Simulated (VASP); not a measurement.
# Si24AsO46 (a cell with a defect) in VASP: settings compared

The runs below take Si24AsO46 (a cell with a defect) through single point, with LDA, PBEsol.

Everything below comes from runs of VASP 6.6.1. Logs are shortened: lines on timing, memory, paths and dates and some standing lists are left out, and cuts for length are marked.

## Step 1: The cell of the first run

The cell holds a defect, 71 atoms: a = 9.902 Å, b = 9.902 Å, c = 10.886 Å, α = 90.00°, β = 90.00°, γ = 120.00°.

## Step 2: Single point, LDA

File INCAR:

```
SYSTEM = Si24AsO46
PREC     = Accurate       ! precision mode
ENCUT    = 520            ! plane-wave cutoff, eV
EDIFF    = 1E-6           ! SCF threshold, eV
ISMEAR   = -1             ! smearing method
SIGMA    = 0.05           ! smearing width, eV
LREAL    = Auto         
LASPH    = .TRUE.         ! aspherical terms in the spheres
NELM     = 120            ! most SCF steps
ALGO     = Normal         ! electronic algorithm
ISIF     = 2              ! what is computed and relaxed
LWAVE    = .FALSE.        ! write WAVECAR
LCHARG   = .FALSE.        ! write CHGCAR
NELECT   = 378.0        
ISYM     = 0            
NBANDS   = 230            ! bands
GGA_COMPAT= .FALSE.
```

File KPOINTS:

```
Automatic mesh
0
Gamma
  1 1 1
  0.25 0.25 0.25
```

File POSCAR:

```
Si24AsO46
1.0
    9.9016390000      0.0000000000      0.0000000000
   -4.9508190000      8.5750710000      0.0000000000
    0.0000000000      0.0000000000     10.8858800000
Si O As
24 46 1
Direct
    0.2363450000      0.9936470000      0.1665030000
    0.2335020000      0.9959510000      0.6714520000
    0.2463780000      0.5010900000      0.1689900000
    0.2254750000      0.4668140000      0.6529730000
    0.7362960000      0.0086950000      0.1655560000
    0.7380310000      0.0036180000      0.6687710000
    0.7341210000      0.4955910000      0.1608580000
    0.7303370000      0.5040320000      0.6615010000
    0.9998600000      0.2370660000      0.3397770000
    0.9993300000      0.2341150000      0.8382110000
    0.9973750000      0.7315190000      0.3304870000
    0.9899020000      0.7289500000      0.8380090000
    0.5016240000      0.2363430000      0.3294670000
    0.5050800000      0.2377180000      0.8319820000
    0.5085700000      0.7512970000      0.3327520000
    0.4913790000      0.7219990000      0.8206020000
    0.2645790000      0.2580150000      0.0010460000
    0.2458940000      0.2765090000      0.5282190000
    0.2596980000      0.7566140000      0.9981780000
    0.2574480000      0.7520050000      0.4978900000
    0.7727560000      0.2749610000      0.9989660000
    0.7574160000      0.2632910000      0.4990390000
    0.7506710000      0.7576910000      0.0009990000
    0.7800930000      0.7836680000      0.5011120000
    0.2026840000      0.1230030000      0.1048390000
    0.1929710000      0.1232010000      0.6187910000
    0.2099780000      0.6272540000      0.1055360000
    0.2031500000      0.6041320000      0.5880910000
    0.7109920000      0.1439710000      0.1061280000
    0.7063770000      0.1350990000      0.6093420000
    0.6942250000      0.6253690000      0.1078190000
    0.7258350000      0.6578090000      0.6125650000
    0.3592430000      0.0680770000      0.2784550000
    0.3791100000      0.0751750000      0.7677640000
    0.3864460000      0.5899110000      0.2663820000
    0.3696830000      0.5602540000      0.7529540000
    0.8732350000      0.0805250000      0.2680260000
    0.8585430000      0.0724090000      0.7836450000
    0.8560150000      0.5705170000      0.2749110000
    0.8641420000      0.5721310000      0.7694710000
    0.4251580000      0.2837520000      0.9419220000
    0.4254530000      0.7977550000      0.4393900000
    0.4101400000      0.7787610000      0.9225400000
    0.9206770000      0.3002950000      0.4368380000
    0.9356170000      0.2956370000      0.9492400000
    0.9360920000      0.8005410000      0.4384210000
    0.9127890000      0.7868000000      0.9422390000
    0.1125720000      0.1968660000      0.4178820000
    0.1342630000      0.2041990000      0.8932960000
    0.1294850000      0.6996090000      0.3881010000
    0.1161280000      0.6945350000      0.9030320000
    0.6285550000      0.1928440000      0.3902530000
    0.6433260000      0.2146260000      0.8901850000
    0.6557850000      0.7456260000      0.3910650000
    0.6201130000      0.6967310000      0.8932880000
    0.0904130000      0.3715740000      0.2369870000
    0.0653600000      0.3672410000      0.7337640000
    0.0707240000      0.8562340000      0.2189850000
    0.0765790000      0.8695340000      0.7409410000
    0.5803320000      0.3370780000      0.2016900000
    0.5745990000      0.3792520000      0.7345160000
    0.5722010000      0.8849260000      0.2274610000
    0.5749540000      0.8594350000      0.7184170000
    0.2977810000      0.4205410000      0.0628090000
    0.2991900000      0.9217340000      0.0604720000
    0.2760890000      0.9046420000      0.5679740000
    0.8114410000      0.4442150000      0.0510690000
    0.7928540000      0.4271180000      0.5605390000
    0.7801000000      0.9208260000      0.0597690000
    0.8147180000      0.9464320000      0.5636990000
    0.4840280000      0.4040860000      0.4560640000
```

Potentials or basis: VASP PAW LDA potentials, release 64 (Si, O, As).

Command:

```bash
$ cat potpaw_LDA.64/Si/POTCAR potpaw_LDA.64/O/POTCAR potpaw_LDA.64/As/POTCAR > POTCAR
$ mpirun -np 1 vasp_std > vasp.out
```

OUTCAR:

```text
SYSTEM = Si24AsO46
   PREC = Accurate
   ENCUT = 520
   EDIFF = 1E-6
   ISMEAR = -1
   LREAL = Auto
   LASPH = .TRUE.
   NELM = 120
   ISIF = 2
   NELECT = 378.0
   ISYM = 0

 ion  position               nearest neighbor table
   1  0.236  0.994  0.167-  33 1.62  25 1.62  58 1.62  65 1.63  11 3.06  17 3.07  19 3.08  13 3.08

   2  0.234  0.996  0.671-  26 1.61  59 1.62  66 1.63  34 1.63  14 3.09  12 3.12  18 3.13
   3  0.246  0.501  0.169-  56 1.61  35 1.61  27 1.62  64 1.62  19 3.09  17 3.10  15 3.10   9 3.14

   4  0.225  0.467  0.653-  57 1.64  28 1.64  36 1.66  18 2.41  10 3.04
   5  0.736  0.009  0.166-  62 1.61  29 1.62  37 1.62  69 1.63  15 3.02  21 3.07   9 3.10  23 3.12

   6  0.738  0.004  0.669-  30 1.62  63 1.62  70 1.62  38 1.62  24 3.03  10 3.07  22 3.09  16 3.11

   7  0.734  0.496  0.161-  60 1.61  31 1.63  39 1.63  67 1.63  21 2.98  13 3.06  23 3.06  11 3.09
[... 7 lines left out ...]
  11  0.997  0.732  0.330-  50 1.62  58 1.62  46 1.62  39 1.62   1 3.06  24 3.08  20 3.08   7 3.09

  12  0.990  0.729  0.838-  40 1.61  59 1.61  51 1.61  47 1.62  23 3.08  19 3.09   8 3.09   2 3.12

  13  0.502  0.236  0.329-  33 1.65  52 1.66  60 1.66  71 2.23  22 3.04   7 3.06   1 3.08
  14  0.505  0.238  0.832-  61 1.61  41 1.62  34 1.62  53 1.62  21 3.08   8 3.08  17 3.09   2 3.09

  15  0.509  0.751  0.333-  35 1.61  54 1.62  42 1.62  62 1.62   5 3.02  20 3.07   3 3.10  24 3.13

  16  0.491  0.722  0.821-  36 1.62  55 1.62  43 1.63  63 1.63   6 3.11  23 3.11  19 3.15
  17  0.265  0.258  0.001-  41 1.61  25 1.62  64 1.62  49 1.62   1 3.07  10 3.08  14 3.09   3 3.10

  18  0.246  0.277  0.528-  26 1.66  48 1.66  71 2.19   4 2.41   9 3.06   2 3.13
  19  0.260  0.757  0.998-  51 1.61  27 1.62  43 1.62  65 1.63   1 3.08  12 3.09   3 3.09  16 3.15

  20  0.257  0.752  0.498-  28 1.62  66 1.62  42 1.62  50 1.63  15 3.07  11 3.08
  21  0.773  0.275  0.999-  45 1.61  29 1.62  67 1.62  53 1.62   7 2.98  10 3.03   5 3.07  14 3.08

  22  0.757  0.263  0.499-  44 1.62  52 1.62  68 1.62  30 1.63  13 3.04   9 3.08   8 3.09   6 3.09

  23  0.751  0.758  0.001-  47 1.61  55 1.62  69 1.62  31 1.63   7 3.06  12 3.08  16 3.11   5 3.12
[... 48 lines left out ...]
  70  0.815  0.946  0.564-  24 1.62   6 1.62
  71  0.484  0.404  0.456-  18 2.19  13 2.23

IMPORTANT INFORMATION: All symmetrisations will be switched off!
NOSYMM: (Re-)initialisation of all symmetry stuff for point group C_1.

----------------------------------------------------------------------------------------

                                     Primitive cell

  volume of cell :     924.2902

  direct lattice vectors                    reciprocal lattice vectors
     9.901639000  0.000000000  0.000000000     0.100993381  0.058308549  0.000000000
    -4.950819000  8.575071000  0.000000000     0.000000000  0.116617110  0.000000000
     0.000000000  0.000000000 10.885880000     0.000000000  0.000000000  0.091862119

  length of vectors
     9.901639000  9.901638825 10.885880000     0.116617108  0.116617110  0.091862119

  position of ions in fractional coordinates (direct lattice)
     0.236345000  0.993647000  0.166503000
     0.233502000  0.995951000  0.671452000
     0.246378000  0.501090000  0.168990000
     0.225475000  0.466814000  0.652973000
     0.736296000  0.008695000  0.165556000
     0.738031000  0.003618000  0.668771000
[... 63 lines left out ...]
     0.814718000  0.946432000  0.563699000
     0.484028000  0.404086000  0.456064000

  ion indices of the primitive-cell ions
   primitive index   ion index
                 1           1
                 2           2
                 3           3
                 4           4
                 5           5
                 6           6
[... 63 lines left out ...]
                70          70
                71          71

----------------------------------------------------------------------------------------

 KPOINTS: Automatic mesh

Automatic generation of k-mesh.
 Grid dimensions read from file:
 generate k-points for:    1    1    1

 Generating k-lattice:

  Cartesian coordinates                     Fractional coordinates (reciprocal lattice)
     0.100993381  0.058308549  0.000000000     1.000000000 -0.000000000  0.000000000
     0.000000000  0.116617110  0.000000000     0.000000000  1.000000000  0.000000000
     0.000000000  0.000000000  0.091862119     0.000000000  0.000000000  1.000000000

  Length of vectors
     0.116617108  0.116617110  0.091862119

  Shift w.r.t. Gamma in fractional coordinates (k-lattice)
     0.250000000  0.250000000  0.250000000

 Subroutine IBZKPT returns following result:
 ===========================================

 Found      6 irreducible k-points:

 Following reciprocal coordinates:
            Coordinates               Weight
  0.250000  0.250000  0.250000      2.000000
 -0.250000  0.500000  0.250000      2.000000
  0.500000  0.250000  0.250000      2.000000
 -0.250000 -0.250000  0.250000      2.000000
  0.250000  0.500000  0.250000      2.000000
  0.500000 -0.250000  0.250000      2.000000
   k-points           NKPTS =      6   k-points in BZ     NKDIM =      6   number of bands    NBANDS=    230
   number of dos      NEDOS =    301   number of ions     NIONS =     71
   total plane-waves  NPLWV = 537600
   dimension x,y,z NGX =    80 NGY =   80 NGZ =   84
   dimension x,y,z NGXF=   160 NGYF=  160 NGZF=  168
   ions per type =              24  46   1
   NGX,Y,Z   is equivalent  to a cutoff of  13.43, 13.43, 12.83 a.u.
   NGXF,Y,Z  is equivalent  to a cutoff of  26.86, 26.86, 25.66 a.u.
 SYSTEM =  Si24AsO46
   PREC   = accura    normal or accurate (medium, high low for compatibility)
   ISTART =      0    job   : 0-new  1-cont  2-samecut
   ICHARG =      2    charge: 1-file 2-atom 10-const
   ISPIN  =      1    spin polarized calculation?
   LNONCOLLINEAR =      F non collinear calculations
   LSORBIT =      F    spin-orbit coupling
   LASPH  =      T    aspherical Exc in radial PAW
   ENCUT  =  520.0 eV  38.22 Ry    6.18 a.u.  18.41 18.41 20.24*2*pi/ulx,y,z
   NELM   =    120;   NELMIN=  2; NELMDL= -5     # of ELM steps
   EDIFF  = 0.1E-05   stopping-criterion for ELM
   LREAL  =      T    real-space projection
   EDIFFG = 0.1E-04   stopping-criterion for IOM
   NSW    =      0    number of steps for IOM
   IBRION =     -1    ionic relax: 0-MD 1-quasi-New 2-CG
   NFREE  =      0    steps in history (QN), initial steepest desc. (CG)
   ISIF   =      2    stress and relaxation
   ISYM   =      0    0-nonsym 1-usesym 2-fastsym
   POTIM  = 0.5000    time-step for ionic-motion
   TEBEG  =    0.0;   TEEND  =   0.0 temperature during run
   PSTRESS=    0.0 pullay stress
   NELECT =     378.0000    total number of electrons
   NUPDOWN=      -1.0000    fix difference up-down
   EMIN   =  10.00;   EMAX   =-10.00  energy-range for DOS
   EFERMI =   0.00;   METHOD = LEGACY
   ISMEAR =    -1;   SIGMA  =   0.05  broadening in eV -4-tet -1-fermi 0-gaus
   EFERMI_NEDOS =   21; number of points for ismear=-14 and -15
   IALGO  =     38    algorithm
   IMIX   =      4    mixing-type and parameters
     AMIX     =   0.40;   BMIX     =  1.00
     AMIX_MAG =   1.60;   BMIX_MAG =  1.00
  volume/ion in A,a.u.               =      13.02        87.85
  Fermi-wavevector in a.u.,A,eV,Ry     =   1.215167  2.296333 20.090783  1.476631
  Thomas-Fermi vector in A             =   2.350563
   LORBIT       =      0    0 simple, 1 ext, 2 COOP (PROOUT), +10 PAW based schemes
   GGA     = CA    functional components
   LHFCALC =     F    Hartree Fock is set to
   AEXX    =    0.0000 exact exchange contribution
   IVDW    =     0    specifies the selected vdW correction
   LEPSILON=     F    determine dielectric tensor
   LRPA    =     F    only Hartree local field effects (RPA)
 non-spin polarized calculation
  energy-cutoff  :      520.00
  volume of cell :      924.29
 maximum number of plane-waves:     24895
 NGX is ok and might be reduce to    80
   NGX = 37   NGY = 37   NGZ = 41

 number of electron     377.9999999 magnetization

 Free energy of the ion-electron system (eV)
  ---------------------------------------------------
  ext. energy  EPLUGINS =         0.00000000
  ---------------------------------------------------
  free energy    TOTEN  =      -601.14042621 eV

  energy without entropy =     -601.14042621  energy(sigma->0) =     -601.14042621

 E-fermi :   5.4174     XC(G=0):  -9.7578

 val. band max:        4.1725765824   @ k =   0.2500   0.2500   0.2500
 cond. band min:       7.0812115477   @ k =  -0.2500  -0.2500   0.2500
 fundamental gap:      2.9086349653
 Fermi energy:         5.4174485137

 k-point     1 :       0.2500    0.2500    0.2500
  band No.  band energies     occupation
      1     -18.1961      2.00000
      2     -18.0698      2.00000
      3     -18.0218      2.00000
      4     -17.9355      2.00000
      5     -17.8578      2.00000
      6     -17.7711      2.00000
[... 1213 lines left out ...]
    200       9.0755      0.00000
    201       9.1856      0.00000
 [bands above 201 left out]

------------------------ aborting loop because EDIFF is reached ----------------------------------------

  FORCE on cell =-STRESS in cart. coord.  units (eV):
  Direction    XX          YY          ZZ          XY          YZ          ZX
  --------------------------------------------------------------------------------------
  -------------------------------------------------------------------------------------
  Total       -4.3061888    -14.4804340     -8.9342224      2.5106703     -6.2967037     -3.6402846
  in kB       -7.4644067    -25.1005828    -15.4867036      4.3520304    -10.9147926     -6.3101192
  external PRESSURE =     -16.0172310 kB  Pullay stress =       0.0000000 kB

 VOLUME and BASIS-vectors are now :
 -----------------------------------------------------------------------------
  energy-cutoff  :      520.00
  volume of cell :      924.29
      direct lattice vectors                 reciprocal lattice vectors
     9.901639000  0.000000000  0.000000000     0.100993381  0.058308549  0.000000000
    -4.950819000  8.575071000  0.000000000     0.000000000  0.116617110  0.000000000
     0.000000000  0.000000000 10.885880000     0.000000000  0.000000000  0.091862119

 POSITION                                       TOTAL-FORCE (eV/Angst)
 -----------------------------------------------------------------------------------
     -2.57916      8.52059      1.81253        -0.042667     -0.011420      0.000375
     -2.61872      8.54035      7.30935        -0.055757     -0.045025      0.012311
     -0.04126      4.29688      1.83960        -0.042971      0.004337     -0.004050
     -0.07854      4.00296      7.10819        -0.141714      0.094639      0.125814
      7.24749      0.07456      1.80222        -0.040814      0.000003     -0.005158
      7.28980      0.03102      7.28016        -0.027729     -0.004915      0.013320
[... 63 lines left out ...]
      3.38143      8.11572      6.13636        -0.135571     -0.168009      0.088652
      2.79211      3.46507      4.96466         0.006571     -0.014061     -0.014596
 -----------------------------------------------------------------------------------
    total drift:                               -0.006235     -0.029951     -0.001596

  FREE ENERGIE OF THE ION-ELECTRON SYSTEM (eV)
  ---------------------------------------------------
  free  energy   TOTEN  =      -601.1404262114 eV

  energy  without entropy=     -601.1404262113  energy(sigma->0) =     -601.14042621
```

Run time: 38 min. Hardware: 1 thread of Intel Xeon 6975P-C (Granite Rapids), shared host; peak memory 1.2 GiB.

What came out:

| Property | Result |
| --- | --- |
| Free energy | -601.1404 eV |
| Largest force | 0.271 eV/Å |

Forces on the atoms (eV/Å):
```
Si  -0.043 -0.011  0.000
Si  -0.056 -0.045  0.012
Si  -0.043  0.004 -0.004
Si  -0.142  0.095  0.126
Si  -0.041  0.000 -0.005
Si  -0.028 -0.005  0.013
Si  -0.015 -0.010 -0.016
Si   0.033  0.049  0.091
Si   0.015 -0.043 -0.036
Si   0.000 -0.023  0.038
Si   0.026 -0.023 -0.011
Si   0.032 -0.015  0.016
Si   0.115 -0.178 -0.169
Si   0.018 -0.033  0.025
Si   0.007  0.021 -0.033
Si   0.016 -0.019  0.009
Si   0.021  0.024  0.004
Si  -0.088 -0.207  0.015
Si   0.010  0.007 -0.013
Si   0.000  0.033  0.006
Si   0.038  0.020  0.003
Si   0.084  0.024  0.008
Si   0.017  0.041 -0.006
Si   0.040  0.099 -0.007
O    0.198  0.031 -0.097
O    0.162  0.015 -0.037
O    0.173  0.024 -0.090
O    0.133  0.043 -0.061
O    0.177  0.013 -0.096
O    0.163  0.014 -0.105
O    0.195  0.013 -0.106
O    0.132 -0.063 -0.142
O   -0.054  0.128 -0.143
O   -0.123  0.160 -0.071
O   -0.106  0.145 -0.048
O   -0.105  0.128 -0.056
O   -0.120  0.147 -0.056
O   -0.067  0.158 -0.120
O   -0.073  0.146 -0.112
O   -0.117  0.148 -0.071
O   -0.076 -0.141 -0.104
O   -0.059 -0.179 -0.107
O   -0.046 -0.158 -0.051
O   -0.067 -0.174 -0.055
O   -0.102 -0.165 -0.124
O   -0.099 -0.173 -0.093
O   -0.078 -0.178 -0.086
O   -0.117  0.182  0.050
O   -0.088  0.163  0.100
O   -0.076  0.162  0.106
O   -0.064  0.190  0.073
O   -0.071  0.186  0.103
O   -0.084  0.170  0.103
O   -0.090  0.059  0.127
O   -0.077  0.161  0.071
O    0.156 -0.015  0.077
O    0.213 -0.083  0.047
O    0.179 -0.001  0.115
O    0.163 -0.038  0.064
O    0.116  0.100  0.140
O    0.184 -0.018  0.021
O    0.210 -0.029  0.094
O    0.169  0.004  0.103
O   -0.101 -0.150  0.092
O   -0.130 -0.164  0.091
O   -0.062 -0.117  0.057
O   -0.123 -0.179  0.097
O   -0.145 -0.150  0.066
O   -0.094 -0.136  0.095
O   -0.136 -0.168  0.089
As   0.007 -0.014 -0.015
```

Caveat: the k points lie up to 0.73 Å⁻¹ apart; the cell carries a net charge on a neutralising background, which shifts energy and pressure; the cell is charged against a uniform background, so pressure and absolute levels hang on convention.

(Part 1 of 2 ends here.)
